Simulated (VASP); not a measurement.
Level of theory: PBEsol GGA, VASP's PBE PAW potentials (set 64) (plane waves; VASP).

Input for VASP

POSCAR:
```
TiO2
1
    5.3974670000     0.0000000000     0.0000000000
    0.0000000000     9.6376450000     0.0000000000
    0.0000000000     0.0000000000     5.7224180000
Ti O
8 16
Direct
  0.1379100000   0.3710300000   0.4025800000
  0.8620900000   0.6289700000   0.5974200000
  0.3620900000   0.6289700000   0.9025800000
  0.6379100000   0.3710300000   0.0974200000
  0.6379100000   0.1289700000   0.5974200000
  0.3620900000   0.8710300000   0.4025800000
  0.8620900000   0.8710300000   0.0974200000
  0.1379100000   0.1289700000   0.9025800000
  0.4647100000   0.2697100000   0.3899900000
  0.5352900000   0.7302900000   0.6100100000
  0.0352900000   0.7302900000   0.8899900000
  0.9647100000   0.2697100000   0.1100100000
  0.9647100000   0.2302900000   0.6100100000
  0.0352900000   0.7697100000   0.3899900000
  0.5352900000   0.7697100000   0.1100100000
  0.4647100000   0.2302900000   0.8899900000
  0.8166300000   0.0104800000   0.8511900000
  0.1833700000   0.9895200000   0.1488100000
  0.6833700000   0.9895200000   0.3511900000
  0.3166300000   0.0104800000   0.6488100000
  0.3166300000   0.4895200000   0.1488100000
  0.6833700000   0.5104800000   0.8511900000
  0.1833700000   0.5104800000   0.6488100000
  0.8166300000   0.4895200000   0.3511900000
```

### KPOINTS
```
Regular mesh
0
G
 4 3 4
0.5 0.5 0.5
```

**INCAR**
```
ISIF = 2   # forces and stress, cell fixed
LMAXMIX = 4
ALGO = Normal
GGA = PS   # PBEsol
NELM = 100
ENCUT = 400
LASPH = .TRUE.   # aspherical one-centre terms
PREC = Accurate
LCHARG = .FALSE.
SYSTEM = TiO2
EDIFF = 1E-6   # SCF stop (eV)
LREAL = Auto   # projection in real space or not
ISMEAR = 0
LWAVE = .FALSE.
SIGMA = 0.01   # width (eV)
```

POTCAR, in this order: Ti_sv O (PBE.64 set). Program: vasp_std.

What VASP printed:

**OUTCAR**
```
 ion  position               nearest neighbor table
   1  0.138  0.371  0.403-  23 1.96   9 2.02  13 2.03  21 2.08  24 2.10  12 2.15
   2  0.862  0.629  0.597-  24 1.96  10 2.02  14 2.03  22 2.08  23 2.10  11 2.15
   3  0.362  0.629  0.903-  21 1.96  11 2.02  15 2.03  23 2.08  22 2.10  10 2.15
   4  0.638  0.371  0.097-  22 1.96  12 2.02  16 2.03  24 2.08  21 2.10   9 2.15
   5  0.638  0.129  0.597-  19 1.96  13 2.02   9 2.03  17 2.08  20 2.10  16 2.15
   6  0.362  0.871  0.403-  20 1.96  14 2.02  10 2.03  18 2.08  19 2.10  15 2.15
   7  0.862  0.871  0.097-  17 1.96  15 2.02  11 2.03  19 2.08  18 2.10  14 2.15
   8  0.138  0.129  0.903-  18 1.96  16 2.02  12 2.03  20 2.08  17 2.10  13 2.15
   9  0.465  0.270  0.390-   1 2.02   5 2.03   4 2.15
  10  0.535  0.730  0.610-   2 2.02   6 2.03   3 2.15
  11  0.035  0.730  0.890-   3 2.02   7 2.03   2 2.15
  12  0.965  0.270  0.110-   4 2.02   8 2.03   1 2.15
  13  0.965  0.230  0.610-   5 2.02   1 2.03   8 2.15
  14  0.035  0.770  0.390-   6 2.02   2 2.03   7 2.15
  15  0.535  0.770  0.110-   7 2.02   3 2.03   6 2.15
  16  0.465  0.230  0.890-   8 2.02   4 2.03   5 2.15
  17  0.817  0.010  0.851-   7 1.96   5 2.08   8 2.10
  18  0.183  0.990  0.149-   8 1.96   6 2.08   7 2.10
  19  0.683  0.990  0.351-   5 1.96   7 2.08   6 2.10
  20  0.317  0.010  0.649-   6 1.96   8 2.08   5 2.10
  21  0.317  0.490  0.149-   3 1.96   1 2.08   4 2.10
  22  0.683  0.510  0.851-   4 1.96   2 2.08   3 2.10
  23  0.183  0.510  0.649-   1 1.96   3 2.08   2 2.10
  24  0.817  0.490  0.351-   2 1.96   4 2.08   1 2.10
  LATTYP: Found a simple orthorhombic cell.
 ALAT       =     5.3974670000
 B/A-ratio  =     1.0602043514
 C/A-ratio  =     1.7855866465
 Subroutine PRICEL returns:
 Original cell was already a primitive cell.
 Subroutine GETGRP returns: Found  8 space group operations
The static configuration has the point symmetry S_2 .
 The point group associated with its full space group is D_2h.
The dynamic configuration has the point symmetry S_2 .
 Subroutine INISYM returns: Found  8 space group operations
 Subroutine IBZKPT returns following result:
 Found      8 irreducible k-points:

 Following reciprocal coordinates:
...
```

File OSZICAR:
```
       N       E                     dE             d eps       ncg     rms          rms(c)
DAV:   1     0.276139239236E+04    0.27614E+04   -0.81326E+04  1840   0.163E+03
DAV:   2     0.339400442934E+03   -0.24220E+04   -0.23078E+04  1840   0.544E+02
DAV:   3    -0.241029238121E+03   -0.58043E+03   -0.56434E+03  2216   0.235E+02
DAV:   4    -0.287613101070E+03   -0.46584E+02   -0.46451E+02  2560   0.741E+01
DAV:   5    -0.291215391977E+03   -0.36023E+01   -0.36009E+01  2928   0.159E+01    0.560E+01
DAV:   6    -0.226887357148E+03    0.64328E+02   -0.48323E+02  2624   0.939E+01    0.287E+01
DAV:   7    -0.223533420839E+03    0.33539E+01   -0.11454E+02  2568   0.386E+01    0.141E+01
DAV:   8    -0.222210317706E+03    0.13231E+01   -0.30301E+01  2627   0.232E+01    0.103E+01
DAV:   9    -0.221143540392E+03    0.10668E+01   -0.11758E+01  2613   0.136E+01    0.277E+00
DAV:  10    -0.221108300736E+03    0.35240E-01   -0.96470E-01  2737   0.342E+00    0.676E-01
DAV:  11    -0.221102918353E+03    0.53824E-02   -0.64141E-02  2381   0.880E-01    0.211E-01
DAV:  12    -0.221103710785E+03   -0.79243E-03   -0.40811E-03  2602   0.228E-01    0.183E-01
DAV:  13    -0.221103333400E+03    0.37738E-03   -0.34602E-03  2629   0.187E-01    0.694E-02
DAV:  14    -0.221103289961E+03    0.43439E-04   -0.41234E-04  2639   0.776E-02    0.256E-02
DAV:  15    -0.221103292433E+03   -0.24719E-05   -0.66247E-05  2496   0.321E-02    0.159E-02
DAV:  16    -0.221103290029E+03    0.24045E-05   -0.16008E-05  2162   0.150E-02    0.783E-03
DAV:  17    -0.221103291531E+03   -0.15024E-05   -0.48441E-06  1832   0.800E-03    0.355E-03
DAV:  18    -0.221103291472E+03    0.59375E-07   -0.44674E-07  1256   0.306E-03
   1 F= -.22110329E+03 E0= -.22110329E+03  d E =-.197882E-64
```

OUTCAR:
```
------------------------ aborting loop because EDIFF is reached ----------------------------------------
  FORCE on cell =-STRESS in cart. coord.  units (eV):
  Direction    XX          YY          ZZ          XY          YZ          ZX
  --------------------------------------------------------------------------------------
  Total      -59.9212285    -59.0045877    -57.0152775      0.0000000      0.0000000      0.0000000
  in kB     -322.5156490   -317.5819882   -306.8748703      0.0000000      0.0000000      0.0000000
  external PRESSURE =    -315.6575025 kB  Pullay stress =       0.0000000 kB
  volume of cell :      297.67
      direct lattice vectors                 reciprocal lattice vectors
     5.397467000  0.000000000  0.000000000     0.185272092  0.000000000  0.000000000
     0.000000000  9.637645000  0.000000000     0.000000000  0.103759788  0.000000000
     0.000000000  0.000000000  5.722418000     0.000000000  0.000000000  0.174751303
 POSITION                                       TOTAL-FORCE (eV/Angst)
 -----------------------------------------------------------------------------------
      0.74436      3.57586      2.30373         0.007882      0.348628      0.258466
      4.65310      6.06179      3.41869        -0.007882     -0.348628     -0.258466
      1.95437      6.06179      5.16494        -0.007882     -0.348628      0.258466
      3.44310      3.57586      0.55748         0.007882      0.348628     -0.258466
      3.44310      1.24297      3.41869         0.007882     -0.348628     -0.258466
      1.95437      8.39468      2.30373        -0.007882      0.348628      0.258466
      4.65310      8.39468      0.55748        -0.007882      0.348628     -0.258466
      0.74436      1.24297      5.16494         0.007882     -0.348628      0.258466
      2.50826      2.59937      2.23169        -0.229701      0.243087      0.093302
      2.88921      7.03828      3.49073         0.229701     -0.243087     -0.093302
      0.19048      7.03828      5.09289         0.229701     -0.243087      0.093302
      5.20699      2.59937      0.62952        -0.229701      0.243087     -0.093302
      5.20699      2.21945      3.49073        -0.229701     -0.243087     -0.093302
      0.19048      7.41819      2.23169         0.229701      0.243087      0.093302
      2.88921      7.41819      0.62952         0.229701      0.243087     -0.093302
      2.50826      2.21945      5.09289        -0.229701     -0.243087      0.093302
      4.40773      0.10100      4.87086         0.622102      0.150402      0.529226
      0.98973      9.53664      0.85155        -0.622102     -0.150402     -0.529226
      3.68847      9.53664      2.00966        -0.622102     -0.150402      0.529226
      1.70900      0.10100      3.71276         0.622102      0.150402     -0.529226
      1.70900      4.71782      0.85155         0.622102     -0.150402     -0.529226
      3.68847      4.91983      4.87086        -0.622102      0.150402      0.529226
      0.98973      4.91983      3.71276        -0.622102      0.150402     -0.529226
      4.40773      4.71782      2.00966         0.622102     -0.150402      0.529226
 -----------------------------------------------------------------------------------
    total drift:                                0.000000      0.000000      0.000000
  FREE ENERGIE OF THE ION-ELECTRON SYSTEM (eV)
  ---------------------------------------------------
  free  energy   TOTEN  =      -221.1032914719 eV

  energy  without entropy=     -221.1032914719  energy(sigma->0) =     -221.10329147
```
(Selected blocks of OUTCAR.)

At this cut-off the stress carries a Pulay error, which pulls relaxed volumes low.

The structure comes from a computed database's entry for brookite TiO2 (Pbca). The cell was not relaxed at this level: its lattice vectors were stretched by 3 %, which puts its volume 9.3 % above the database cell's.
